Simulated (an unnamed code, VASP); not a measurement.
## Ti2NCl2 (Ti2NCl2 MXene monolayer) in two plane-wave programs

One calculation is typed for both programs; each brings its own data sets. How far apart do they land? Of the first pair: The structure shown is the start of the unnamed-code relaxation below; VASP solves that cell, so the two are compared at the walk's first step.

Main program and level: unnamed code; plane waves, with VASP 6.6.1 beside it; PBE with D3(BJ).

**1. The structure**

The cell holds 5 atoms: 2 Cl, 2 Ti and 1 N. Cell: a = 3.029 Å, b = 3.029 Å, c = 42.751 Å, α = 90.0°, β = 90.0°, γ = 120.0°. Vacuum lies along c.

As a file:

```
Cl Ti N
1.0
     3.02874    0.00000    0.00000
    -1.51437    2.62297    0.00000
     0.00000    0.00000   42.75067
Cl Ti N
2 2 1
Direct
  0.33333 0.66667 0.43157
  0.66667 0.33333 0.56843
  0.66667 0.33333 0.47205
  0.33333 0.66667 0.52795
  0.00000 0.00000 0.50000
```

**2. The unnamed code: relaxation, PBE with D3(BJ)**

The unnamed code runs on its default PAW (the set named soft_2) files.

The two programs are compared at the cell with which this relaxation starts, whose forces are those of its first step.

Input file input.yaml:

```yaml
crystal:
  lattice:
    - [3.02874, 0.0, 0.0]
    - [-1.51437, 2.6229657815, 0.0]
    - [0.0, 0.0, 42.7506662338]
  atoms:
    - { symbol: Cl, position: [0.3333333333, 0.6666666667, 0.4315722216] }
    - { symbol: Ti, position: [0.6666666667, 0.3333333333, 0.4720458132], spin: 1.0 }
    - { symbol: "N", position: [0.0, 0.0, 0.5] }
    - { symbol: Ti, position: [0.3333333333, 0.6666666667, 0.5279541868], spin: 1.0 }
    - { symbol: Cl, position: [0.6666666667, 0.3333333333, 0.5684277784] }
  periodic: [true, true, false]
magnetization:
  spin_polarized: true
kpoints:
  mp_grid: { grid: [12, 12, 1] }
hamiltonian:
  xc: pbe
  dispersion: d3bj
scf:
  occupations: { method: fermi_dirac, width: 0.05 }
  convergence: { dr2_threshold: 1.0e-09 }
relax:
  f_tol: 0.004
  max_steps: 90
  cell: {}
output:
  write_potential: true
  write_density: true
  volumetric_format: npy
```

The run is started by

```
$ dft run input.yaml --threads 4 --pin off --max-ram 12288MiB --backend cpu --events-out ev --progress --plain --runs-dir out
```

Numbers of over 12 decimals in the logs are rounded to 6 here.

The log of the run:

```text
Warning: relax.cell: scf.convergence.dr2_threshold = 1e-9 eV is looser than the 1.9901002862e-10 eV advised for a relaxation that steers and ends on the stress (1e-10 eV for each atom of the cell: 5, times the square of relax.cell.stress_2d_tol = 0.05 N/m over 15.9 Å (the atoms' height at the walk's start and 5 Å past either face), 3.154e-2 GPa, over a crystal's default 0.05). What an SCF threshold leaves in a stress goes as its square root, and in the free energy as the threshold itself, and one threshold admits the most on a small cell: [figures from the program's tests cut] Set scf.convergence.dr2_threshold to 1.9901002862e-10 eV or tighter. [rest of the remark cut]
Engine: dft, aarch64-unknown-linux-gnu
Pseudopotentials: kind: paw
Pseudopotential: Cl, paw, valence charge 7, recommended cutoff 420 eV (normal), Cl.paw
Pseudopotential: Ti, paw, valence charge 12, recommended cutoff 420 eV (normal), Ti.paw
Pseudopotential: N, paw, valence charge 5, recommended cutoff 420 eV (normal), N.paw
Functional definition: PBE
  parameter kappa = 0.804
  parameter beta = 0.066725
  exchange = pbe_x(kappa = kappa, mu = beta*pi^2/3)
  correlation = pbe_c(beta = beta)
Crystal: 5 atoms, lattice volume = 339.623 Å³
Basis set: ecut = 420 eV, 6539 PW (Γ), exchange–correlation on 48×48×576 points (8 copies of the dense FFT grid, shifted against one another)
Bands: 28, of which v1, the nominal top of the filled ones, is band 22 counted from 1 (21 counted from 0)
Symmetry: 12 space group operations
Space group: P-3m1 (ITA 164), of the structure as read, at distance tolerance 7.0e-5 Å
Magnetic group: BNS 164.85 (UNI 1315), of the structure as read, at distance tolerance 7.0e-5 Å
k-points: 19 of 144
Non-local potential: Cl, projectors of the file, l = 0: 2, l = 1: 2, l = 2: 2
Non-local potential: Ti, projectors of the file, l = 0: 3, l = 1: 2, l = 2: 3, l = 3: 1
Non-local potential: N, projectors of the file, l = 0: 2, l = 1: 2, l = 2: 1
PAW form: soft (Blöchl's): semilocal exchange-correlation on the pseudo side does not see the compensation charge
PAW one-centre angular grid: Cl, 110 points (default); XC on 64 Gauss nodes
PAW one-centre angular grid: Ti, 590 points (default); XC on 64 Gauss nodes
PAW one-centre angular grid: N, 110 points (default); XC on 64 Gauss nodes
Initial density: superposition of atomic densities (neutral atoms: chi_scale 0, normalization atom)
Starting moments: Σ|m| = 2 μB on 2 of 5 sites
Initial wavefunctions: pseudopotential atomic-orbital guess
Functional: x = pbe(κ = 0.804, μ = 0.219515), c = pbe(β = 0.066725)
SCF iter   1: F=—  HF=-7555.189686 eV  |F-HF|=—  |Δ(HF+E_count)|=         —  Δρ=2.93e-2 (↑2.93e-2 ↓2.37e-2)  dr2=1.75e1  dr2_m=2.79e-1  M=0.966 μB ∫|m|=1.098 μB  β_m=0.30  ethr=3.10e-3  ⟨swp⟩=15.5  Hψ=7898  notcnv=0
Mixer restart at iter 1: flushing history
preconditioner: auto → LDOS  [metal: Δε(μ)=0.032 eV  Ē_g=10.052 eV  σ=0.050 eV  W_gap=0.16  n_scr=26 (ndim 8)  ℏωp=10.5 eV  f_vac=0.776  D(μ)=1.99/eV (n_scr^D=14)]
spin=Collinear: LDOS preconditioning applied to the charge; magnetization (m = ρ↑ − ρ↓) channel mixes plain (no charge-response kernel on spin).
SCF iter   2: F=—  HF=-7552.969529 eV  |F-HF|=—  |Δ(HF+E_count)|=    2.22e0  Δρ=2.05e-2 (↑2.05e-2 ↓1.60e-2)  dr2=7.24e0  dr2_m=1.78e-1  M=0.835 μB ∫|m|=0.961 μB  β_m=0.55  ethr=3.10e-3  ⟨swp⟩=3.0  Hψ=2358  notcnv=0  defer=21
SCF iter   3: F=—  HF=-7551.491389 eV  |F-HF|=—  |Δ(HF+E_count)|=    1.48e0  Δρ=5.13e-3 (↑4.38e-3 ↓5.13e-3)  dr2=6.06e-2  dr2_m=5.07e-2  M=0.402 μB ∫|m|=0.543 μB  β_m=0.55  ethr=3.10e-3  ⟨swp⟩=4.2  Hψ=2858  notcnv=0  defer=19
SCF iter   4: F=—  HF=-7551.625454 eV  |F-HF|=—  |Δ(HF+E_count)|=         —  Δρ=4.86e-3 (↑4.86e-3 ↓4.53e-3)  dr2=6.32e-3  dr2_m=6.61e-2  M=0.107 μB ∫|m|=0.192 μB  β_m=0.55  ethr=1.41e-4  ⟨swp⟩=3.9  Hψ=2847  notcnv=0  defer=12
SCF iter   5: F=—  HF=-7551.624061 eV  |F-HF|=—  |Δ(HF+E_count)|=   1.39e-3  Δρ=2.65e-3 (↑2.65e-3 ↓2.20e-3)  dr2=2.70e-3  dr2_m=1.77e-2  M=0.066 μB ∫|m|=0.119 μB  β_m=0.77  ethr=1.47e-5  ⟨swp⟩=3.3  Hψ=2472  notcnv=0  defer=12
SCF iter   6: F=—  HF=-7551.625656 eV  |F-HF|=—  |Δ(HF+E_count)|=   1.60e-3  Δρ=5.43e-4 (↑1.81e-4 ↓5.43e-4)  dr2=1.68e-3  dr2_m=1.87e-4  M=0.009 μB ∫|m|=0.021 μB  β_m=0.71  ethr=6.29e-6  ⟨swp⟩=3.1  Hψ=2618  notcnv=0  defer=12
[...]
relax step   9: F+E_penalty+E_count = -7552.16999148 eV  Δ(F+E_penalty+E_count) = +2.075e-5 eV  max|allowed force component| = 3.733e-5 eV/Å  Δτ_max = 0.0004 Å  P = +0.002 N/m  Ω = 379.279 Å³  energy of the carried Pulay correction = -1.432e-4 eV  fix = [c, alpha, beta]  reactions: c +0.000 N/m  (6 SCF iters, accepted)
iter 1 solved again at ethr=9.83e-8 eV; its pass at ethr=3.10e-3 eV (dr2=4.23e-5 eV) is discarded
SCF iter   1: F=—  HF=-7552.169756 eV  |F-HF|=—  |Δ(HF+E_count)|=         —  Δρ=9.48e-6 (↑9.47e-6 ↓9.48e-6)  dr2=3.59e-8  dr2_m=3.65e-11  M=-0.000 μB ∫|m|=0.000 μB  β_m=0.65  ethr=9.83e-8  ⟨swp⟩=7.3  Hψ=13450  notcnv=0
preconditioner: auto → LDOS  [metal: Δε(μ)=0.026 eV  Ē_g=9.040 eV  σ=0.050 eV  W_gap=0.13  n_scr=22 (ndim 8)  ℏωp=9.9 eV  f_vac=0.791  D(μ)=2.23/eV (n_scr^D=14)]
spin=Collinear: LDOS preconditioning applied to the charge; magnetization (m = ρ↑ − ρ↓) channel mixes plain (no charge-response kernel on spin).
SCF iter   2: F=—  HF=-7552.170043 eV  |F-HF|=—  |Δ(HF+E_count)|=   2.87e-4  Δρ=3.35e-6 (↑3.35e-6 ↓3.34e-6)  dr2=8.56e-9  dr2_m=1.45e-11  M=-0.000 μB ∫|m|=0.000 μB  β_m=0.57  ethr=8.34e-11  ⟨swp⟩=5.2  Hψ=3476  notcnv=0
SCF iter   3: F=—  HF=-7552.170105 eV  |F-HF|=—  |Δ(HF+E_count)|=   6.22e-5  Δρ=1.48e-6 (↑1.48e-6 ↓1.48e-6)  dr2=9.57e-10  dr2_m=6.60e-12  M=-0.000 μB ∫|m|=0.000 μB  β_m=0.65  ethr=1.99e-11  ⟨swp⟩=3.5  Hψ=1991  notcnv=0
SCF iter   4: F=-7552.170135 eV  HF=-7552.170135 eV  |F-HF|=1.11e-7  |Δ(HF+E_count)|=   3.05e-5  Δρ=4.43e-8 (↑4.43e-8 ↓3.98e-8)  dr2=1.50e-11  dr2_m=8.24e-13  M=-0.000 μB ∫|m|=0.000 μB  ethr=2.22e-12  ⟨swp⟩=12.1  Hψ=9057  notcnv=0
the starting moments were not kept: the SCF closed with an absolute magnetisation of 2.5e-6 μB, where they sum to 2 μB in size (2 sites). That is at most 0.1 of that sum. Measured as dr2_m measures the in/out step, that magnetisation stands 1.2e-12 eV from none, at or under the dr2_threshold of 1.0e-9 eV: it is no larger than a step whose dr2_m would equal this threshold.
SCF 10 converged in 4 iterations: F = -7552.170135 eV  dr2 = 1.50e-11
relax step  10: F+E_penalty+E_count = -7552.17013541 eV  Δ(F+E_penalty+E_count) = -1.439e-4 eV  max|allowed force component| = 4.959e-5 eV/Å  Δτ_max = 0.0000 Å  P = +0.001 N/m  Ω = 379.279 Å³  fix = [c, alpha, beta]  reactions: c +0.000 N/m  stress off target by 1.45e-3 N/m on what of the cell is left free  SCF on the basis re-selected at this cell (its energy is not comparable with the rows above)  (4 SCF iters)
basis re-selected at this cell: Δ(F+E_penalty+E_count) = -1.439e-4 eV, ΔP = -0.000 N/m vs the last step (what re-selecting the basis moved, of the pressure what is left beyond the Pulay correction that the steps carried, after the strain that the cell walked since its last selection, with what the two solves' SCF thresholds leave and, on support functions, any second-order correction that the steps lacked; it is no m [...]
WARN: The input density's exchange-correlation potential varies sharply where the density is thin. Do not read a vacuum level from v_tot or v_xc, or from such a field of the output density. On a cell that repeats whose density bears no net charge and no dipole along the vacuum's axis use v_es (v_loc + v_h of the components); under efield.dipole_correction with no amplitude use v_es + v_field, which holds any external [...]
SCF converged after 4 iterations
Magnetization: -0.0000 μB (21.5000 up, 21.5000 down)
Absolute magnetization: 0.0000 μB (∫|ρ↑−ρ↓|, with the PAW one-centre terms)
Spin contamination: 0.0000 ħ² per cell (⟨S²⟩ above its minimum at these occupations)
Per-site moments (μB) at R_I (Å): [(-2.1650358834511044e-8, 1.029912), (-6.85221341651545e-7, 0.869964), (3.159718766345435e-7, 0.869964), (-6.852213417387525e-7, 0.869964), (-2.1650358863686208e-8, 1.029912)]
Free energy (F): -7552.170135 eV
Harris-Foulkes:  -7552.170135 eV  (|F-HF|=1.11e-7)
Internal energy: -7552.153076 eV  (E = F + TS)
E sigma→0 (E₀):  -7552.161606 eV
Entropy (-TS):   -0.017060 eV (-3.412 meV/atom)
Fermi energy:    -4.263459 eV
--- Per-component energies (eV) ---
  E_band       = -1019.545042
  E_kinetic    = 1005.398518
  E_local      = -165263.542033  (includes V_loc(G=0)·N_el)
  E_nonlocal   = 117.668420
  E_hartree    = 82022.459277
  E_xc         = -473.174446
  E_vxc        = -569.799264  (∫ρ·V_xc dr)
  E_paw        = -3540.872927  (= ΣΔE_a)
  E_vpaw       = -354.190375  (= ΣTr[D̂ρ^β])
  E_aug_tail   = 0.000469  (compensation charges beyond the density's cutoff)
  E_ewald      = 78581.499978
  E_disp       = -1.590331  (pairwise vdW)
  E_smearing   = -0.017060  (= −TS)
  E_closure    = -0.000000  (closes the sum)
  Σ components = -7552.170135   (vs F -7552.170135, Δ=0.00e0)
--- Forces (eV/Å), atoms counted from 1 ---
  atom   1  Cl     0.00000000    -0.00000000     0.00004959
  atom   2  Ti     0.00000000     0.00000000     0.00000700
  atom   3  N      0.00000000    -0.00000000     0.00000000
  atom   4  Ti    -0.00000000    -0.00000000    -0.00000700
  atom   5  Cl    -0.00000000     0.00000000    -0.00004959
  max |Σ_I F_I| component: 6.94e-18 eV/Å
--- 2D stress c σ (N/m, compression-positive) ---
        0.001455       0.000000      -0.000000
        0.000000       0.001455       0.000000
       -0.000000       0.000000       0.000000
  P = ½ c Tr σ = 0.0015 N/m
--- Band table (eV; the first three rows and the last of 38) ---
  k-point 0 ↑: bands = [... 18 lower, -7.2003, -7.2003, -5.0182, -5.0182, -3.8624, -3.0596, -2.8956, -2.8956, ... 2 higher]
  k-point 1 ↑: bands = [... 18 lower, -7.6389, -7.3424, -5.0997, -4.8808, -3.8605, -3.2051, -2.8787, -2.7512, ... 2 higher]
  k-point 2 ↑: bands = [... 18 lower, -7.9778, -7.6440, -5.4058, -4.5542, -3.8557, -3.2819, -2.8364, -2.7173, ... 2 higher]
  k-point 18 ↓: bands = [... 18 lower, -9.5358, -8.8201, -4.3263, -4.3263, -4.2801, -2.4509, -2.4509, -2.4092, ... 2 higher]
  the weakly bound empty levels are not read free of the cell's end (no_gap_told)
--- Relaxed structure (8 steps of the walk, 8 accepted, 2 SCFs on fresh bases) ---
  F+E_penalty+E_count = -7552.17013541 eV   max|allowed force component| = 4.959e-5 eV/Å   (the final SCF, on the basis selected at the relaxed cell)
  cell:  # Å, volume = 379.2793 Å³
    - [3.200684, 0, 0]
    - [-1.600342, 2.771874, 0]
    - [0, 0, 42.7506662338]
  atoms:
    - { symbol: Cl, position: [0.333333, 0.666667, 0.436951] }
    - { symbol: Ti, position: [0.666667, 0.333333, 0.476225] }
    - { symbol: N, position: [0, 0, 0.5] }
    - { symbol: Ti, position: [0.333333, 0.666667, 0.523775] }
    - { symbol: Cl, position: [0.666667, 0.333333, 0.563049] }
```

The job ended after 78 s (4 threads of Arm Neoverse V1, shared host; peak memory 0.95 GiB).

The column dr2 measures how far the density is from self-consistency, as an energy; F and HF (Harris–Foulkes) agree once it is small.

(Part 1 of 2 ends here.)

[Lines on the potential files, build, host, timing and source positions are cut from VASP's logs without a mark.]

[Logs are printed without paths, hosts, clocks, repeated set-up lines and the standing remarks that a program may print on its own settings, such as how far it seeks lower states.]

[Hosts, paths, dates, database ids (printed as entryN), source tags and the programs' standing remarks are cut or masked in the printed files.]

[VASP runs that did not converge can be left out without a line of their own.]
